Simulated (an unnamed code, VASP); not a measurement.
# WS2: VASP beside the unnamed code

Aim: how closely do two programs agree when they are given the same cell, functional and k mesh? Of the first pair: The cell is taken from a series of runs on this material, whose earlier steps may have relaxed, scaled, displaced or heated it; both programs get it as it stands.

Method: plane waves, with VASP 6.6.1 beside it; PBEsol, in the unnamed code.

### Step 1. Starting point

The cell holds 3 atoms: 1 W and 2 S. Its edges and angles: a = 3.170 Å, b = 3.170 Å, c = 20.000 Å, α = 90.0°, β = 90.0°, γ = 120.0°. Vacuum lies along c.

### Step 2. The unnamed code: single point, PBEsol, pair 1

The unnamed code runs on its PAW soft_1 files.

A single point takes one fixed geometry, so differences don't come from the geometry; what else differs is listed under the comparison.

Input file input.yaml:

```yaml
crystal:
  lattice:
    - [3.17, 0.0, 0.0]
    - [-1.585, 2.7453, 0.0]
    - [0.0, 0.0, 20.0]
  atoms:
    - { symbol: W, position: [0.333333, 0.666667, 0.5] }
    - { symbol: S, position: [0.666667, 0.333333, 0.5775] }
    - { symbol: S, position: [0.666667, 0.333333, 0.4225] }
  periodic: [true, true, false]
kpoints:
  mp_grid: { grid: [6, 6, 1] }
hamiltonian:
  xc: pbesol
  pseudopotentials: { kind: paw, paw: { folder: soft_1 }, xc_functional: pbe }
scf:
  occupations: { method: gaussian, width: 0.1 }
output:
  forces: true
  stress: true
  eigenvalues: true
```

The run is started by

```console
> dft run input.yaml --threads 4 --pin off --max-ram 16384MiB --backend cpu --events-out ev --progress --plain --runs-dir out
```

Numbers of over 12 decimals in the logs are rounded to 6 here.

The log of the run:

```text
Warning: crystal.periodic: the lattice vector that does not repeat stood 0.000° off the slab's normal, 20.000 Å along it as the deck builds it. The run solves the slab on a vector along the normal, 30.000 Å long, with every atom where it was (on the deck's vector they left 16.90 Å outside them, and the widest stretch free of ions among them is 1.55 Å). A fractional position that the run reports is one of the run's ce [...]
Warning: the atoms were moved onto the symmetric positions of the space group found under crystal.symmetry.tolerance 1.0e-5 (fractional; no operation is sought that the atoms, as they stand in a round, miss by more than twice it, and no atom is moved by as much as it), and the run uses the moved positions. Before a round's move an operation carried an atom to 4.23e-6 Å from where it should land, the largest such dist [...]
crystal.periodic: the lattice vector that does not repeat stood 0.000° off the slab's normal, 20.000 Å along it as the deck builds it. The run solves the slab on a vector along the normal, 30.000 Å long, with every atom where it was (on the deck's vector they left 16.90 Å outside them, and the widest stretch free of ions among them is 1.55 Å). A fractional position that the run reports is one of the run's cell, which [...]
Engine: dft, aarch64-unknown-linux-gnu
Pseudopotentials: kind: paw
Pseudopotential: W, paw, valence charge 14, recommended cutoff 420 eV (normal), soft_1/W.paw
Pseudopotential: S, paw, valence charge 6, recommended cutoff 420 eV (normal), soft_1/S.paw
Functional definition: PBEsol
  exchange = pbesol_x
  correlation = pbesol_c
Crystal: 3 atoms, lattice volume = 261.078 Å³
Basis set: ecut = 420 eV, 5057 PW (Γ), exchange–correlation on 48×48×432 points (8 copies of the dense FFT grid, shifted against one another)
Bands: 17, of which v1, the nominal top of the filled ones, is band 13 counted from 1 (12 counted from 0)
Symmetry: 12 space group operations
Space group: P-6m2 (ITA 187), of the structure as read, at distance tolerance 6.4e-5 Å
k-points: 7 of 36 (time reversal used)
Non-local potential: W, projectors of the file, l = 0: 3, l = 1: 2, l = 2: 2, l = 3: 1
Non-local potential: S, projectors of the file, l = 0: 2, l = 1: 2, l = 2: 1
PAW form: soft (Blöchl's): semilocal exchange-correlation on the pseudo side does not see the compensation charge
PAW frozen core: W, regenerated for the run's functional, and the local potential with it (the file was generated under x = pbe(κ = 0.804, μ = 0.219515), c = pbe(β = 0.066725))
PAW frozen core: S, regenerated for the run's functional, and the local potential with it (the file was generated under x = pbe(κ = 0.804, μ = 0.219515), c = pbe(β = 0.066725))
PAW one-centre angular grid: W, 590 points (default); XC on 64 Gauss nodes
PAW one-centre angular grid: S, 110 points (default); XC on 64 Gauss nodes
Initial density: superposition of atomic densities (neutral atoms: chi_scale 0, normalization atom)
Initial wavefunctions: pseudopotential atomic-orbital guess
Functional: x = pbesol(κ = 0.804, μ = 0.123457), c = pbesol(β = 0.046)
SCF iter   1: F=—  HF=-12030.490498 eV  |F-HF|=—  |Δ(HF+E_count)|=         —  Δρ=2.06e-2  dr2=1.27e0  ethr=3.10e-3  ⟨swp⟩=16.4  Hψ=1329  notcnv=0
preconditioner: auto → none  [insulator: Δε(μ)=1.611 eV  Ē_g=9.109 eV  σ=0.100 eV  W_gap=1.00  n_scr=16 (ndim 8)  ℏωp=9.8 eV  f_vac=0.761  D(μ)=0.00/eV (n_scr^D=0)  ε∞_Penn≈2.1]
SCF iter   2: F=—  HF=-12030.087277 eV  |F-HF|=—  |Δ(HF+E_count)|=   4.03e-1  Δρ=8.16e-3  dr2=9.75e-2  ethr=3.10e-3  ⟨swp⟩=4.7  Hψ=371  notcnv=0
SCF iter   3: F=—  HF=-12030.067126 eV  |F-HF|=—  |Δ(HF+E_count)|=   2.02e-2  Δρ=3.97e-3  dr2=3.98e-2  ethr=3.75e-4  ⟨swp⟩=3.4  Hψ=278  notcnv=0
SCF iter   4: F=—  HF=-12030.083489 eV  |F-HF|=—  |Δ(HF+E_count)|=   1.64e-2  Δρ=3.75e-3  dr2=1.45e-1  ethr=1.53e-4  ⟨swp⟩=4.3  Hψ=333  notcnv=0  recentre
SCF iter   5: F=—  HF=-12030.059767 eV  |F-HF|=—  |Δ(HF+E_count)|=   2.37e-2  Δρ=3.77e-4  dr2=1.75e-4  ethr=1.53e-4  ⟨swp⟩=3.3  Hψ=285  notcnv=0
SCF iter   6: F=—  HF=-12030.059875 eV  |F-HF|=—  |Δ(HF+E_count)|=   1.08e-4  Δρ=1.05e-4  dr2=6.28e-5  ethr=6.73e-7  ⟨swp⟩=5.0  Hψ=354  notcnv=0
SCF iter   7: F=—  HF=-12030.059868 eV  |F-HF|=—  |Δ(HF+E_count)|=   6.65e-6  Δρ=3.74e-5  dr2=2.65e-6  ethr=2.42e-7  ⟨swp⟩=2.9  Hψ=181  notcnv=0
SCF iter   8: F=—  HF=-12030.059868 eV  |F-HF|=—  |Δ(HF+E_count)|=   2.27e-7  Δρ=7.71e-6  dr2=1.81e-7  ethr=1.02e-8  ⟨swp⟩=3.6  Hψ=301  notcnv=0
SCF iter   9: F=-12030.059868 eV  HF=-12030.059868 eV  |F-HF|=4.03e-9  |Δ(HF+E_count)|=   5.48e-8  Δρ=1.30e-6  dr2=5.45e-9  ethr=3.85e-10  ⟨swp⟩=13.3  Hψ=860  notcnv=0
SCF 1 converged in 9 iterations: F = -12030.059868 eV  dr2 = 5.45e-9
  greatest PAW one-centre occupation: 0.999 electrons in one spin orbital (limit 2), on the W atom at site 0 (counted from 0), in its partial waves of l = 0
SCF converged after 9 iterations
Free energy (F): -12030.059868 eV
Harris-Foulkes:  -12030.059868 eV  (|F-HF|=4.03e-9)
Internal energy: -12030.059868 eV  (E = F + TS)
E sigma→0 (E₀):  -12030.059868 eV
Fermi energy:    -4.877194 eV
--- Per-component energies (eV) ---
  E_band       = -624.089308
  E_kinetic    = 634.612037
  E_local      = -44266.721537  (includes V_loc(G=0)·N_el)
  E_nonlocal   = 46.813337
  E_hartree    = 21770.930475
  E_xc         = -442.567610
  E_vxc        = -397.118844  (∫ρ·V_xc dr)
  E_paw        = -9635.695162  (= ΣΔE_a)
  E_vpaw       = -183.529952  (= ΣTr[D̂ρ^β])
  E_aug_tail   = 0.000155  (compensation charges beyond the density's cutoff)
  E_ewald      = 19862.222680
  E_core_change = 0.345757  (= ΣΔE_core)
  E_smearing   = -0.000000  (= −TS)
  E_closure    = -0.000000  (closes the sum)
  Σ components = -12030.059868   (vs F -12030.059868, Δ=0.00e0)
--- Forces (eV/Å), atoms counted from 1 ---
  atom   1  W      0.00000000     0.00000000     0.00000000
  atom   2  S     -0.00000000    -0.00000000     0.17148698
  atom   3  S     -0.00000000    -0.00000000    -0.17148698
  max |Σ_I F_I| component: 9.71e-17 eV/Å
--- 2D stress c σ (N/m, compression-positive) ---
       -1.028933       0.000000       0.000000
        0.000000      -1.028933       0.000000
        0.000000       0.000000       0.000000
  P = ½ c Tr σ = -1.0289 N/m
--- Band table (eV; the first three rows and the last of 7) ---
  k-point 0: bands = [... 9 lower, -7.8381, -7.4455, -7.4455, -5.7684, -2.8396, -2.8396, -2.6103, -2.6103]
  k-point 1: bands = [... 9 lower, -8.2910, -8.0560, -7.1285, -6.1113, -3.3194, -2.9601, -2.9338, -2.1009]
  k-point 2: bands = [... 9 lower, -8.9239, -7.6304, -7.4206, -6.9969, -3.1573, -3.1115, -2.0799, -1.1746]
  k-point 6: bands = [... 9 lower, -9.6798, -9.0274, -8.0883, -5.7869, -3.9825, -2.3671, -1.6094, -0.0940]
```

The job ended after 1 s (4 threads of Arm Neoverse V2, shared host; peak memory 0.45 GiB).

The column dr2 measures how far the density is from self-consistency, as an energy; F and HF (Harris–Foulkes) agree once it is small.

### Step 3. VASP: single point, PBEsol, pair 1

The same cell, functional, mesh and smearing now go to VASP, with its own data sets.

Lines of VASP's logs that name or quote its potential files are left out.

Input file INCAR:

```
SYSTEM = WS2
PREC = Accurate
ENCUT = 520
EDIFF = 1E-06
NELM = 120
ISMEAR = 0
SIGMA = 0.1
LREAL = .FALSE.
ALGO = Normal
GGA = PS
NBANDS = 15
LASPH = .TRUE.
LORBIT = 11
LWAVE = .FALSE.
LCHARG = .FALSE.
ISIF = 2
LDIPOL = .TRUE.
IDIPOL = 3
DIPOL = 0.5 0.5 0.5
LVHAR = .TRUE.
GGA_COMPAT = .FALSE.
EFERMI = MIDGAP
NELMDL = -8
KPAR = 2
```

Input file POSCAR:

```
WS2
1.0
    3.1700000000      0.0000000000      0.0000000000
   -1.5850000000      2.7453000000      0.0000000000
    0.0000000000      0.0000000000     20.0000000000
W S
1 2
Direct
    0.3333330000      0.6666670000      0.5000000000
    0.6666663333      0.3333336667      0.5775000000
    0.6666663333      0.3333336667      0.4225000000
```

Input file KPOINTS:

```
Automatic mesh
0
Gamma
6 6 1
0 0 0
```

The projector-augmented-wave data sets are W and S (PBE family, release 64).

The run is started by

```console
> mpirun -np 2 vasp_std
```

The log of the run:

```text
[banner, memory and clock lines left out]
running    2 mpi-ranks, on    1 nodes
 distrk:  each k-point on    1 cores,    2 groups
 distr:  one band on    1 cores,    1 groups

 POSCAR found type information on POSCAR W S
 POSCAR found :  2 types and       3 ions
|                                                                             |
|               ----> ADVICE to this user running VASP <----                  |
|                                                                             |
|     You enforced a specific xc type in the INCAR file but a different       |
|     [... a line on the potential file left out ...]
|     I HOPE YOU KNOW WHAT YOU ARE DOING!                                     |
|                                                                             |

 LDA part: xc-table for (Slater+PW92), standard interpolation
 POSCAR, INCAR and KPOINTS ok, starting setup
 FFT: planning ... GRIDC
 FFT: planning ... GRID_SOFT
 FFT: planning ... GRID
 WAVECAR not read
 entering main loop
       N       E                     dE             d eps       ncg     rms          rms(c)
DAV:   1     0.128425027554E+03    0.12843E+03   -0.64474E+03   210   0.914E+02
DAV:   2    -0.108120844270E+02   -0.13924E+03   -0.12848E+03   313   0.180E+02
DAV:   3    -0.263063632368E+02   -0.15494E+02   -0.15302E+02   294   0.701E+01
DAV:   4    -0.266538061556E+02   -0.34744E+00   -0.34677E+00   253   0.127E+01
DAV:   5    -0.266634276156E+02   -0.96215E-02   -0.96168E-02   302   0.199E+00
DAV:   6    -0.266636771769E+02   -0.24956E-03   -0.24956E-03   275   0.342E-01
DAV:   7    -0.266636873638E+02   -0.10187E-04   -0.10187E-04   295   0.619E-02
DAV:   8    -0.266636879366E+02   -0.57282E-06   -0.57280E-06   250   0.135E-02    0.289E+01
DAV:   9    -0.255129486007E+02    0.11507E+01   -0.30346E+00   315   0.124E+01    0.126E+01
DAV:  10    -0.253627808415E+02    0.15017E+00   -0.93242E-01   273   0.770E+00    0.594E+00
DAV:  11    -0.253004283220E+02    0.62353E-01   -0.14205E-01   259   0.320E+00    0.900E-01
DAV:  12    -0.252987362264E+02    0.16921E-02   -0.23173E-02   287   0.106E+00    0.463E-01
DAV:  13    -0.252971322576E+02    0.16040E-02   -0.67888E-03   280   0.571E-01    0.187E-01
DAV:  14    -0.252971107923E+02    0.21465E-04   -0.51947E-04   252   0.182E-01    0.627E-02
[...]
DAV:  19    -0.252974183571E+02   -0.54820E-04   -0.48055E-06   238   0.112E-02    0.741E-03
DAV:  20    -0.252974259577E+02   -0.76006E-05   -0.44292E-07   232   0.351E-03    0.209E-03
DAV:  21    -0.252974381038E+02   -0.12146E-04   -0.88516E-07   212   0.328E-03    0.206E-03
DAV:  22    -0.252974407707E+02   -0.26669E-05   -0.30023E-07   239   0.189E-03    0.754E-04
DAV:  23    -0.252974481218E+02   -0.73510E-05   -0.24947E-07   196   0.197E-03    0.988E-04
DAV:  24    -0.252974517876E+02   -0.36658E-05   -0.14317E-07   210   0.123E-03    0.784E-04
DAV:  25    -0.252974531610E+02   -0.13733E-05   -0.31053E-08   196   0.613E-04    0.240E-04
DAV:  26    -0.252974538997E+02   -0.73874E-06   -0.23968E-08   182   0.538E-04
   1 F= -.25297454E+02 E0= -.25297454E+02  d E =-.450081E-37
```

OUTCAR, selected parts (step 3):

```text
ion  position               nearest neighbor table
   1  0.333  0.667  0.500-   2 2.40   3 2.40   2 2.40   3 2.40   2 2.40   3 2.40
   2  0.667  0.333  0.578-   1 2.40   1 2.40   1 2.40
   3  0.667  0.333  0.422-   1 2.40   1 2.40   1 2.40

  LATTYP: Found a hexagonal cell.
 ALAT       =     3.1700000000
 C/A-ratio  =     6.3091482650

 Subroutine GETGRP returns: Found 12 space group operations
 (whereof 12 operations were pure point group operations)

The static configuration has the point symmetry D_3h.

 Found      7 irreducible k-points:

   k-points           NKPTS =      7   k-points in BZ     NKDIM =      7   number of bands    NBANDS=     15

   dimension x,y,z NGX =    24 NGY =   24 NGZ =  150
   dimension x,y,z NGXF=    48 NGYF=   48 NGZF=  300

   ENCUT  =  520.0 eV  38.22 Ry    6.18 a.u.   5.89  5.89 37.19*2*pi/ulx,y,z

   NELECT =      18.0000    total number of electrons

 k-points in reciprocal lattice and weights: Automatic mesh
   0.00000000  0.00000000  0.00000000       0.028
   0.16666667  0.00000000  0.00000000       0.167
   0.33333333  0.00000000  0.00000000       0.167
   0.50000000  0.00000000  0.00000000       0.083
   0.16666667  0.16666667  0.00000000       0.167
   0.33333333  0.16666667  0.00000000       0.333
   0.33333333  0.33333333  0.00000000       0.056

 dipolmoment           0.000000      0.000000     -0.000000 electrons x Angstroem

 average (electrostatic) potential at core
       1 -47.5602       2 -93.6758       3 -93.6758

 E-fermi :  -1.3744

 k-point     1 :       0.0000    0.0000    0.0000
  band No.  band energies     occupation
    ...
      5      -5.2151      2.00000
      6      -4.3245      2.00000
      7      -3.9254      2.00000
      8      -3.9253      2.00000
      9      -2.2751      2.00000
     10       0.6805      0.00000
     11       0.6805      0.00000
     12       0.9025      0.00000
     13       0.9025      0.00000
     14       2.8324      0.00000
    ...

 k-point     2 :       0.1667    0.0000    0.0000
  band No.  band energies     occupation
    ...
      5      -5.4619      2.00000
      6      -4.7762      2.00000
      7      -4.5367      2.00000
      8      -3.6212      2.00000
      9      -2.6161      2.00000
     10       0.1926      0.00000
     11       0.5505      0.00000
     12       0.5824      0.00000
     13       1.4104      0.00000
     14       3.6207      0.00000
    ...

 k-point     3 :       0.3333    0.0000    0.0000
  band No.  band energies     occupation
    ...
      5      -6.8159      2.00000
      6      -5.4063      2.00000
      7      -4.1317      2.00000
      8      -3.9029      2.00000
      9      -3.4940      2.00000
     10       0.3382      0.00000
     11       0.3894      0.00000
     12       1.4489      0.00000
     13       2.3234      0.00000
     14       4.4648      0.00000
    ...

  Total       -0.7158091     -0.7158088      0.4379118      0.0000000      0.0000000      0.0000000
  in kB       -6.5891398     -6.5891373      4.0310498      0.0000000      0.0000000      0.0000000
  external PRESSURE =      -3.0490758 kB  Pullay stress =       0.0000000 kB

  energy-cutoff  :      520.00
  volume of cell :      174.05
      direct lattice vectors                 reciprocal lattice vectors
     3.170000000  0.000000000  0.000000000     0.315457413  0.182129458  0.000000000
    -1.585000000  2.745300000  0.000000000     0.000000000  0.364258915  0.000000000
     0.000000000  0.000000000 20.000000000     0.000000000  0.000000000  0.050000000

 POSITION                                       TOTAL-FORCE (eV/Angst)
 -----------------------------------------------------------------------------------
     -0.00000      1.83020     10.00000         0.000000      0.000000      0.000000
      1.58500      0.91510     11.55000         0.000000      0.000000      0.149328
      1.58500      0.91510      8.45000        -0.000000      0.000000     -0.149328
 -----------------------------------------------------------------------------------
    total drift:                                0.001682     -0.000969      0.000000

  FREE ENERGIE OF THE ION-ELECTRON SYSTEM (eV)
  ---------------------------------------------------
  free  energy   TOTEN  =       -25.2974538997 eV

  energy  without entropy=      -25.2974538997  energy(sigma->0) =      -25.29745390

 vacuum level on the upper side and lower side of the slab         3.487         3.487

 total charge
# of ion       s       p       d       tot
------------------------------------------
    1        0.567   0.724   4.307   5.598
    2        1.352   2.350   0.000   3.702
    3        1.352   2.350   0.000   3.702
--------------------------------------------------
tot          3.271   5.425   4.307  13.002

[... 3 further parts left out ...]
```

The run ends at a pressure of -0.30 GPa, with forces up to 0.15 eV/Å.

### Step 4. Comparison

Known differences besides the potentials themselves: the unnamed code cuts the interaction across the vacuum, VASP repeats the sheet with a dipole correction (LDIPOL); the data sets hold 26 valence electrons in the unnamed code (on its PAW soft_1 files) and 18 in VASP; the cutoff is 420 eV in the unnamed code and 520 eV in VASP; the unnamed code makes its cores anew for this functional, VASP keeps those of its PBE data sets. Total energies have different zeros and are not compared.

The two programs side by side:

```
              quantity  unnamed  VASP  difference
gap on the k mesh (eV)   1.786  1.801      -0.016
```

Forces (eV/Å; atoms numbered as in POSCAR):

```
atom       unnamed x, y, z          VASP x, y, z
  W1   0.000, 0.000, 0.000   0.000, 0.000, 0.000
  S2   0.000, 0.000, 0.171   0.000, 0.000, 0.149
  S3  0.000, 0.000, -0.171  0.000, 0.000, -0.149
```

The forces differ by 10 meV/Å r.m.s., which is 14.8 % of the r.m.s. force of 0.070 eV/Å (both taken over all components). A gap on the mesh is an upper bound, since the band edges may lie between its points; neither run holds spin-orbit coupling, which can move the band edges of a compound of W. Where the cell holds vacuum, a pressure given here is an average over it and none of the material.

### Step 5. The unnamed code: relaxation, PBEsol

The two programs are compared at the cell with which this relaxation starts, whose forces are those of its first step.

The structure compared here is the start of the unnamed-code relaxation; VASP solves that cell, so the two are compared at the walk's first step.

input.yaml, the sections that differ from step 2:

```yaml
crystal:
  lattice:
    - [3.051471304, 0.0, 0.0]
    - [-1.525735652, 2.6426516682, 0.0]
    - [0.0, 0.0, 30.0]
  atoms:
    - { symbol: W, position: [0.3333333333, 0.6666666667, 0.3333333333] }
    - { symbol: S, position: [0.6666666667, 0.3333333333, 0.3863492866] }
    - { symbol: S, position: [0.6666666667, 0.3333333333, 0.28031738] }
  periodic: [true, true, false]
kpoints:
  mp_grid: { grid: [12, 12, 1] }
scf:
  occupations: { method: fixed }
relax:
  adjacent_minimum: "off"
  f_tol: 0.001
  max_steps: 60
# hamiltonian, output: as in step 2
```

The run is started by

```console
> dft run input.yaml --threads 4 --pin off --max-ram 16384MiB --backend cpu --events-out ev --progress --plain --runs-dir out
```

The log of the run:

```text
[...]
--- Relaxed structure (4 steps of the walk, 4 accepted, 0 SCFs on fresh bases) ---
  F+E_penalty+E_count = -12029.97467272 eV   max|allowed force component| = 1.804e-4 eV/Å
  cell:  # Å, volume = 241.9193 Å³
    - [3.051471, 0.0, 0.0]
    - [-1.525736, 2.642652, 0.0]
    - [0.0, 0.0, 30.0]
  atoms:
    - { symbol: W, position: [0.333333, 0.666667, 0.333333] }
    - { symbol: S, position: [0.666667, 0.333333, 0.386756] }
    - { symbol: S, position: [0.666667, 0.333333, 0.279910] }
[key lines of the parts left out:]
SCF converged after 5 iterations
Free energy (F): -12029.974673 eV
Fermi energy:    -5.619055 eV
P = ½ c Tr σ = 6.3204 N/m
```

It took 9.7 s on 4 threads of Arm Neoverse V2, shared host; peak memory 0.51 GiB.

(Part 1 of 2 ends here.)

[Lines on the potential files, build, host, timing and source positions are cut from VASP's logs without a mark.]

[Logs are printed without paths, hosts, clocks, repeated set-up lines and the standing remarks that a program may print on its own settings, such as how far it seeks lower states.]

[Hosts, paths, dates, database ids (printed as entryN), source tags and the programs' standing remarks are cut or masked in the printed files.]

[VASP runs that did not converge can be left out without a line of their own.]
